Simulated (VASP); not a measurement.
# SiNi: a series over U

Wanted: how far the results for SiNi hang on the Hubbard correction. The start is a cell from a database of measured crystal structures.

Program: VASP 6.6.1. Level of theory: PBE, spin-polarised from a ferromagnetic start; plane waves and PAW (Ni, Si), in the first sound run; inputs show where later runs differ. Results are calculated unless marked as measured.

### 1. The starting structure

The structure is orthorhombic, space group Pnma (No. 62). Conventional cell: a = 5.173 Å, b = 3.338 Å, c = 5.605 Å, α = 90.00°, β = 90.00°, γ = 90.00°. Ni has 6 Si at 2.28 to 2.40 Å nearest. Si has 6 Ni at 2.28 to 2.40 Å nearest. Farther neighbours are not listed.

As a file:

```cif
data_structure
_symmetry_space_group_name_H-M 'Pnma'
_symmetry_Int_Tables_number 62
_cell_length_a 5.1731
_cell_length_b 3.3381
_cell_length_c 5.6049
_cell_angle_alpha 90.000
_cell_angle_beta 90.000
_cell_angle_gamma 90.000
_cell_volume 96.79
loop_
_atom_site_label
_atom_site_type_symbol
_atom_site_symmetry_multiplicity
_atom_site_Wyckoff_symbol
_atom_site_fract_x
_atom_site_fract_y
_atom_site_fract_z
_atom_site_occupancy
Ni1 Ni 4 c 0.99221 0.75000 0.81248 1
Si1 Si 4 c 0.67872 0.25000 0.91750 1
```

### 2. Series over U, start order fm, U 0

U penalises partly filled orbitals; repeating the run over U shows how far moments and gap depend on it.

INCAR

```
SYSTEM = SiNi
PREC = Normal
ENCUT = 350
EDIFF = 1E-06
NELM = 150
ISMEAR = 0
SIGMA = 0.05
LREAL = .FALSE.
ALGO = Normal
GGA = PE
NBANDS = 42
ISPIN = 2
MAGMOM = 1 1 1 1 0 0 0 0
LASPH = .TRUE.
LMAXMIX = 4
LORBIT = 11
LWAVE = .FALSE.
LCHARG = .FALSE.
KPAR = 2
AMIX = 0.2
BMIX = 1E-04
AMIX_MAG = 0.8
BMIX_MAG = 1E-04
NEDOS = 1200
```

POSCAR

```
SiNi
1.0
    5.1731000000      0.0000000000      0.0000000000
    0.0000000000      3.3381000000      0.0000000000
    0.0000000000      0.0000000000      5.6049000000
Ni Si
4 4
Direct
    0.9922100000      0.7500000000      0.8124800000
    0.5077900000      0.2500000000      0.3124800000
    0.4922100000      0.7500000000      0.6875200000
    0.0077900000      0.2500000000      0.1875200000
    0.6787200000      0.2500000000      0.9175000000
    0.8212800000      0.7500000000      0.4175000000
    0.1787200000      0.2500000000      0.5825000000
    0.3212800000      0.7500000000      0.0825000000
```

KPOINTS

```
Automatic mesh
0
Gamma
4 5 3
0 0 0
```

Potentials, in the order of the species: Ni and Si (PBE family, release 64).

Run with:

```console
> mpirun -np 2 vasp_std
```

The program printed:

```text
[banner, memory and clock lines left out]
running    2 mpi-ranks, on    1 nodes
 distrk:  each k-point on    1 cores,    2 groups
 distr:  one band on    1 cores,    1 groups

 POSCAR found type information on POSCAR NiSi
 POSCAR found :  2 types and       8 ions
 LDA part: xc-table for (Slater+PW92), standard interpolation
 POSCAR, INCAR and KPOINTS ok, starting setup
 FFT: planning ... GRIDC
 FFT: planning ... GRID_SOFT
 FFT: planning ... GRID
 WAVECAR not read
 entering main loop
       N       E                     dE             d eps       ncg     rms          rms(c)
DAV:   1     0.306763544767E+03    0.30676E+03   -0.18139E+04  3024   0.116E+03
DAV:   2    -0.286452337583E+02   -0.33541E+03   -0.31522E+03  3028   0.285E+02
DAV:   3    -0.534895592133E+02   -0.24844E+02   -0.23835E+02  3518   0.921E+01
DAV:   4    -0.542035679170E+02   -0.71401E+00   -0.71073E+00  3664   0.149E+01
DAV:   5    -0.542257681677E+02   -0.22200E-01   -0.22186E-01  3750   0.252E+00    0.291E+01
DAV:   6    -0.494921457929E+02    0.47336E+01   -0.33889E+01  3650   0.845E+01    0.154E+01
DAV:   7    -0.478139031498E+02    0.16782E+01   -0.59301E+00  3682   0.353E+01    0.817E+00
DAV:   8    -0.477478030573E+02    0.66100E-01   -0.74617E-01  4442   0.678E+00    0.495E+00
DAV:   9    -0.476391124692E+02    0.10869E+00   -0.22718E-01  3788   0.583E+00    0.220E+00
DAV:  10    -0.476386748571E+02    0.43761E-03   -0.16917E-02  4248   0.124E+00    0.768E-01
DAV:  11    -0.476371838714E+02    0.14910E-02   -0.22355E-03  4154   0.464E-01    0.400E-01
DAV:  12    -0.476366321589E+02    0.55171E-03   -0.76087E-04  4018   0.215E-01    0.210E-01
DAV:  13    -0.476365229048E+02    0.10925E-03   -0.37272E-04  4490   0.135E-01    0.533E-02
DAV:  14    -0.476365507593E+02   -0.27854E-04   -0.98411E-05  3296   0.800E-02    0.259E-02
DAV:  15    -0.476365480447E+02    0.27146E-05   -0.11685E-05  3510   0.274E-02    0.195E-02
DAV:  16    -0.476365402361E+02    0.78086E-05   -0.33104E-06  2916   0.234E-02    0.807E-03
DAV:  17    -0.476365388372E+02    0.13989E-05   -0.20307E-06  2018   0.683E-03    0.243E-03
DAV:  18    -0.476365388630E+02   -0.25716E-07   -0.19959E-07  1602   0.334E-03
   1 F= -.47636539E+02 E0= -.47634632E+02  d E =-.381465E-02  mag=     0.0000
```

Run time: 42 s. Hardware: 2 MPI ranks of Intel Xeon Platinum 8488C (Sapphire Rapids), shared host; peak memory 0.34 GiB; 83 s of CPU time.

Lines that name or quote the potential files are left out of all logs, and their timing lines are given in words.

Parts of OUTCAR (step 2):

```text
ion  position               nearest neighbor table
   1  0.992  0.750  0.812-   8 2.28   7 2.32   7 2.32   6 2.38   5 2.40   5 2.40   3 2.68   3 2.68
                             4 2.69   4 2.69
   2  0.508  0.250  0.312-   7 2.28   8 2.32   8 2.32   5 2.38   6 2.40   6 2.40   4 2.68   4 2.68
                             3 2.69   3 2.69
   3  0.492  0.750  0.688-   6 2.28   5 2.32   5 2.32   8 2.38   7 2.40   7 2.40   1 2.68   1 2.68
                             2 2.69   2 2.69
   4  0.008  0.250  0.188-   5 2.28   6 2.32   6 2.32   7 2.38   8 2.40   8 2.40   2 2.68   2 2.68
                             1 2.69   1 2.69
   5  0.679  0.250  0.917-   4 2.28   3 2.32   3 2.32   2 2.38   1 2.40   1 2.40   8 2.66   8 2.66

  LATTYP: Found a simple orthorhombic cell.
 ALAT       =     3.3381000000
 B/A-ratio  =     1.5497139091
 C/A-ratio  =     1.6790689314

 Subroutine GETGRP returns: Found  8 space group operations
 (whereof  2 operations were pure point group operations)

The static configuration has the point symmetry S_2 .
 The point group associated with its full space group is D_2h.

 Found     18 irreducible k-points:

   k-points           NKPTS =     18   k-points in BZ     NKDIM =     18   number of bands    NBANDS=     42

   dimension x,y,z NGX =    24 NGY =   16 NGZ =   28
   dimension x,y,z NGXF=    48 NGYF=   32 NGZF=   56

   ENCUT  =  350.0 eV  25.72 Ry    5.07 a.u.   7.89  5.09  8.55*2*pi/ulx,y,z

   NELECT =      56.0000    total number of electrons

 k-points in reciprocal lattice and weights: Automatic mesh
   0.00000000  0.00000000  0.00000000       0.017
   0.25000000  0.00000000  0.00000000       0.033
   0.50000000  0.00000000  0.00000000       0.017
   0.00000000  0.20000000  0.00000000       0.033
   0.25000000  0.20000000  0.00000000       0.067
   0.50000000  0.20000000  0.00000000       0.033
   0.00000000  0.40000000  0.00000000       0.033
   0.25000000  0.40000000  0.00000000       0.067
   0.50000000  0.40000000  0.00000000       0.033
[...]
0.25000000  0.40000000  0.33333333       0.133
   0.50000000  0.40000000  0.33333333       0.067

 average (electrostatic) potential at core
       1 -81.6371       2 -81.6371       3 -81.6371       4 -81.6371       5 -79.3415
       6 -79.3415       7 -79.3415       8 -79.3415

 E-fermi :  10.4525

 spin component 1
 k-point     1 :       0.0000    0.0000    0.0000
  band No.  band energies     occupation
    ...
     24       8.4993      1.00000
     25       8.5973      1.00000
     26       9.2800      1.00000
     27       9.4649      1.00000
     28       9.4721      1.00000
     29      11.0046      0.00000
     30      11.6681      0.00000
     31      13.8276      0.00000
     32      14.4947      0.00000
     33      14.6299      0.00000
    ...

 k-point     2 :       0.2500    0.0000    0.0000
  band No.  band energies     occupation
    ...
     24       8.5121      1.00000
     25       8.5221      1.00000
     26       8.9402      1.00000
     27       9.7838      1.00000
     28      10.2020      1.00000
     29      12.2895      0.00000
     30      12.5052      0.00000
     31      13.1700      0.00000
     32      14.4058      0.00000
     33      14.8083      0.00000
    ...

 k-point     3 :       0.5000    0.0000    0.0000
  band No.  band energies     occupation
    ...
     22       8.0780      1.00000
     23       8.4714      1.00000
     24       8.4714      1.00000
     25       8.6034      1.00000
     26       8.6034      1.00000
     27      11.3794      0.00000
     28      11.3794      0.00000
     29      11.6328      0.00000
     30      11.6328      0.00000
     31      14.2204      0.00000
    ...

 k-point     4 :       0.0000    0.2000    0.0000
  band No.  band energies     occupation
    ...
     24       8.5772      1.00000
     25       8.7346      1.00000
     26       9.2560      1.00000
     27       9.3514      1.00000
     28       9.6525      1.00000
     29      10.9505      0.00000
     30      11.4119      0.00000
     31      11.9733      0.00000
     32      12.2752      0.00000
     33      13.3942      0.00000
    ...

 k-point     5 :       0.2500    0.2000    0.0000
  band No.  band energies     occupation
    ...
     24       8.6128      1.00000
     25       8.9238      1.00000
     26       9.0353      1.00000
     27       9.1644      1.00000
     28       9.9422      1.00000
     29      10.7532      0.00000
     30      12.4453      0.00000
     31      12.5026      0.00000
     32      12.8430      0.00000
     33      13.2273      0.00000
    ...

 k-point     6 :       0.5000    0.2000    0.0000
  band No.  band energies     occupation
    ...
     24       8.4944      1.00000
     25       8.8756      1.00000
     26       8.8756      1.00000
     27       9.8592      1.00000
     28       9.8592      1.00000
     29      11.7222      0.00000
     30      11.7222      0.00000
     31      13.0187      0.00000
     32      13.0187      0.00000
     33      13.8365      0.00000
    ...

  Total        1.3367796      0.4871381      1.0722659      0.0000000      0.0000000      0.0000000
  in kB       22.1285170      8.0638900     17.7498630      0.0000000      0.0000000      0.0000000
  external PRESSURE =      15.9807567 kB  Pullay stress =       0.0000000 kB

  energy-cutoff  :      350.00
  volume of cell :       96.79
      direct lattice vectors                 reciprocal lattice vectors
     5.173100000  0.000000000  0.000000000     0.193307688  0.000000000  0.000000000
     0.000000000  3.338100000  0.000000000     0.000000000  0.299571613  0.000000000
     0.000000000  0.000000000  5.604900000     0.000000000  0.000000000  0.178415315

 POSITION                                       TOTAL-FORCE (eV/Angst)
 -----------------------------------------------------------------------------------
      5.13280      2.50357      4.55387        -0.031320      0.000000     -0.054978
      2.62685      0.83452      1.75142         0.031320      0.000000     -0.054978
      2.54625      2.50357      3.85348        -0.031320     -0.000000      0.054978
      0.04030      0.83452      1.05103         0.031320      0.000000      0.054978
      3.51109      0.83452      5.14250        -0.013346      0.000000     -0.010286
      4.24856      2.50357      2.34005         0.013346      0.000000     -0.010286
      0.92454      0.83452      3.26485        -0.013346     -0.000000      0.010286
      1.66201      2.50357      0.46240         0.013346      0.000000      0.010286
 -----------------------------------------------------------------------------------
    total drift:                                0.000000      0.000000      0.000000

  FREE ENERGIE OF THE ION-ELECTRON SYSTEM (eV)
  ---------------------------------------------------
  free  energy   TOTEN  =       -47.6365388630 eV

  energy  without entropy=      -47.6327242093  energy(sigma->0) =      -47.63463154

 total charge
# of ion       s       p       d       tot
------------------------------------------
    1        0.498   0.638   8.440   9.576
    2        0.498   0.638   8.440   9.576
    3        0.498   0.638   8.440   9.576
    4        0.498   0.638   8.440   9.576
    5        0.762   0.854   0.000   1.616
    6        0.762   0.854   0.000   1.616
    7        0.762   0.854   0.000   1.616
    8        0.762   0.854   0.000   1.616
--------------------------------------------------
tot          5.042   5.969  33.759  44.770

 magnetization (x)
# of ion       s       p       d       tot
------------------------------------------
    1       -0.000  -0.000   0.000   0.000
    2       -0.000  -0.000   0.000   0.000
    3       -0.000  -0.000   0.000   0.000
    4       -0.000  -0.000   0.000   0.000
    5       -0.000  -0.000   0.000  -0.000
    6       -0.000  -0.000   0.000  -0.000
    7       -0.000  -0.000   0.000  -0.000
    8       -0.000  -0.000   0.000  -0.000
--------------------------------------------------
tot         -0.000  -0.000   0.000   0.000

[... 6 further parts left out ...]
```

The k-mesh is coarse for a metal.

Numbers from this step:

| Property | Result |
| --- | --- |
| electronic cycles | 18 |
| electrons | 56 |
| free energy (TOTEN) | -47.64 eV |
| energy at zero smearing | -47.63 eV |
| Fermi energy | 10.45 eV |
| labelled metallic, from the levels on this mesh | yes |

The spin moment in the PAW sphere vanishes on all atoms.

Force by atom:

| atom | x (eV/Å) | y (eV/Å) | z (eV/Å) | size |
| --- | --- | --- | --- | --- |
| Ni1 | -0.0313 | 0.0000 | -0.0550 | 0.0633 |
| Ni2 | 0.0313 | 0.0000 | -0.0550 | 0.0633 |
| Ni3 | -0.0313 | 0.0000 | 0.0550 | 0.0633 |
| Ni4 | 0.0313 | 0.0000 | 0.0550 | 0.0633 |
| Si5 | -0.0133 | 0.0000 | -0.0103 | 0.0168 |
| Si6 | 0.0133 | 0.0000 | -0.0103 | 0.0168 |
| Si7 | -0.0133 | 0.0000 | 0.0103 | 0.0168 |
| Si8 | 0.0133 | 0.0000 | 0.0103 | 0.0168 |

Energy at zero smearing: -47.63463 eV.

### 3. Series over U, start order AFM, U 0

This step: PBE, spin-polarised from an antiferromagnetic start; plane waves and PAW (Ni, Si) (VASP 6.6.1).

INCAR, as its differences from that of step 2:

```diff
@@ -12,3 +12,3 @@
 ISPIN = 2
-MAGMOM = 1 1 1 1 0 0 0 0
+MAGMOM = 1 -1 1 -1 0 0 0 0
 LASPH = .TRUE.
```

POSCAR is that of step 2.

KPOINTS is that of step 2.

Run with:

```console
> mpirun -np 2 vasp_std
```

The program printed:

```text
[... set-up lines as in an earlier step ...]
 entering main loop
       N       E                     dE             d eps       ncg     rms          rms(c)
DAV:   1     0.306632512260E+03    0.30663E+03   -0.18155E+04  3024   0.116E+03
DAV:   2    -0.287935919968E+02   -0.33543E+03   -0.31514E+03  3044   0.285E+02
DAV:   3    -0.535361458298E+02   -0.24743E+02   -0.23802E+02  3500   0.922E+01
DAV:   4    -0.542457930556E+02   -0.70965E+00   -0.70644E+00  3664   0.149E+01
DAV:   5    -0.542678896272E+02   -0.22097E-01   -0.22083E-01  3754   0.252E+00    0.290E+01
DAV:   6    -0.494786389073E+02    0.47893E+01   -0.34849E+01  3656   0.852E+01    0.156E+01
DAV:   7    -0.478065612624E+02    0.16721E+01   -0.59157E+00  3710   0.360E+01    0.814E+00
DAV:   8    -0.477494577500E+02    0.57104E-01   -0.80842E-01  4644   0.984E+00    0.496E+00
DAV:   9    -0.476344400832E+02    0.11502E+00   -0.21502E-01  4124   0.540E+00    0.214E+00
DAV:  10    -0.476368653068E+02   -0.24252E-02   -0.54358E-02  4042   0.429E+00    0.740E-01
DAV:  11    -0.476370028574E+02   -0.13755E-03   -0.58807E-03  3894   0.854E-01    0.364E-01
DAV:  12    -0.476367142312E+02    0.28863E-03   -0.86874E-04  3622   0.413E-01    0.232E-01
DAV:  13    -0.476365066837E+02    0.20755E-03   -0.65306E-04  4024   0.169E-01    0.702E-02
DAV:  14    -0.476365444162E+02   -0.37733E-04   -0.15534E-04  3618   0.104E-01    0.253E-02
DAV:  15    -0.476365506038E+02   -0.61876E-05   -0.99736E-06  3606   0.246E-02    0.202E-02
DAV:  16    -0.476365434359E+02    0.71679E-05   -0.19372E-06  2472   0.162E-02    0.109E-02
DAV:  17    -0.476365391018E+02    0.43342E-05   -0.38984E-06  2966   0.105E-02    0.288E-03
DAV:  18    -0.476365389270E+02    0.17480E-06   -0.33666E-07  1614   0.438E-03
   1 F= -.47636539E+02 E0= -.47634632E+02  d E =-.381464E-02  mag=    -0.0000
```

The job ended after 44 s (2 MPI ranks; peak memory 0.35 GiB).

Parts of OUTCAR (step 3):

```text
 Found     18 irreducible k-points:

   NELECT =      56.0000    total number of electrons

 E-fermi :  10.4525

 spin component 1
 k-point     1 :       0.0000    0.0000    0.0000
  band No.  band energies     occupation
    ...
     24       8.4993      1.00000
     25       8.5972      1.00000
     26       9.2799      1.00000
     27       9.4649      1.00000
     28       9.4721      1.00000
     29      11.0045      0.00000
     30      11.6681      0.00000
     31      13.8276      0.00000
     32      14.4947      0.00000
     33      14.6299      0.00000
    ...

 k-point     2 :       0.2500    0.0000    0.0000
  band No.  band energies     occupation
    ...
     24       8.5121      1.00000
     25       8.5221      1.00000
     26       8.9402      1.00000
     27       9.7838      1.00000
     28      10.2020      1.00000
     29      12.2895      0.00000
     30      12.5052      0.00000
     31      13.1700      0.00000
     32      14.4057      0.00000
     33      14.8083      0.00000
    ...

 k-point     3 :       0.5000    0.0000    0.0000
  band No.  band energies     occupation
    ...
     22       8.0780      1.00000
     23       8.4714      1.00000
     24       8.4714      1.00000
     25       8.6034      1.00000
     26       8.6034      1.00000
     27      11.3794      0.00000
     28      11.3794      0.00000
     29      11.6328      0.00000
     30      11.6328      0.00000
     31      14.2203      0.00000
    ...

 k-point     4 :       0.0000    0.2000    0.0000
  band No.  band energies     occupation
    ...
     24       8.5772      1.00000
     25       8.7346      1.00000
     26       9.2559      1.00000
     27       9.3514      1.00000
     28       9.6525      1.00000
     29      10.9504      0.00000
     30      11.4119      0.00000
     31      11.9733      0.00000
     32      12.2751      0.00000
     33      13.3942      0.00000
    ...

  Total        1.3427993      0.4923260      1.0774675      0.0000000      0.0000000      0.0000000
  in kB       22.2281645      8.1497681     17.8359675      0.0000000      0.0000000      0.0000000
  external PRESSURE =      16.0713000 kB  Pullay stress =       0.0000000 kB

 POSITION                                       TOTAL-FORCE (eV/Angst)
 -----------------------------------------------------------------------------------
      5.13280      2.50357      4.55387        -0.031351      0.000000     -0.054976
      2.62685      0.83452      1.75142         0.031351     -0.000000     -0.054976
      2.54625      2.50357      3.85348        -0.031351     -0.000000      0.054976
      0.04030      0.83452      1.05103         0.031351     -0.000000      0.054976
      3.51109      0.83452      5.14250        -0.013358     -0.000000     -0.010302
      4.24856      2.50357      2.34005         0.013358     -0.000000     -0.010302
      0.92454      0.83452      3.26485        -0.013358     -0.000000      0.010302
      1.66201      2.50357      0.46240         0.013358     -0.000000      0.010302
 -----------------------------------------------------------------------------------
    total drift:                                0.000000      0.000000      0.000000

  FREE ENERGIE OF THE ION-ELECTRON SYSTEM (eV)
  ---------------------------------------------------
  free  energy   TOTEN  =       -47.6365389270 eV

  energy  without entropy=      -47.6327242829  energy(sigma->0) =      -47.63463160

 magnetization (x)
# of ion       s       p       d       tot
------------------------------------------
    1        0.000   0.000   0.000   0.000
    2       -0.000  -0.000  -0.000  -0.000
    3        0.000   0.000   0.000   0.000
    4       -0.000  -0.000  -0.000  -0.000
    5        0.000   0.000   0.000   0.000
    6       -0.000  -0.000   0.000  -0.000
    7        0.000   0.000   0.000   0.000
    8       -0.000  -0.000   0.000  -0.000
--------------------------------------------------
tot          0.000   0.000   0.000   0.000

[... 11 parts as in an earlier step ...]

[... 3 further parts left out ...]
```

Force by atom:

| atom | x (eV/Å) | y (eV/Å) | z (eV/Å) | size |
| --- | --- | --- | --- | --- |
| Ni1 | -0.0314 | 0.0000 | -0.0550 | 0.0633 |
| Ni2 | 0.0314 | 0.0000 | -0.0550 | 0.0633 |
| Ni3 | -0.0314 | 0.0000 | 0.0550 | 0.0633 |
| Ni4 | 0.0314 | 0.0000 | 0.0550 | 0.0633 |
| Si5 | -0.0134 | 0.0000 | -0.0103 | 0.0169 |
| Si6 | 0.0134 | 0.0000 | -0.0103 | 0.0169 |
| Si7 | -0.0134 | 0.0000 | 0.0103 | 0.0169 |
| Si8 | 0.0134 | 0.0000 | 0.0103 | 0.0169 |

Energy at zero smearing: -47.63463 eV.

The run ends at a pressure of 1.61 GPa, with forces up to 0.063 eV/Å.

[end of part 1 of 3]

[Lines on the potential files, build, host, timing and source positions are cut from VASP's logs without a mark.]

[Logs are printed without paths, hosts, clocks, repeated set-up lines and the standing remarks that a program may print on its own settings, such as how far it seeks lower states.]

[Hosts, paths, dates, database ids (printed as entryN), source tags and the programs' standing remarks are cut or masked in the printed files.]

[In band tables of VASP the shares of atoms and orbitals are scaled to a sum of 1 inside the atoms' spheres.]

[Runs that stopped without an error message from VASP are left out.]
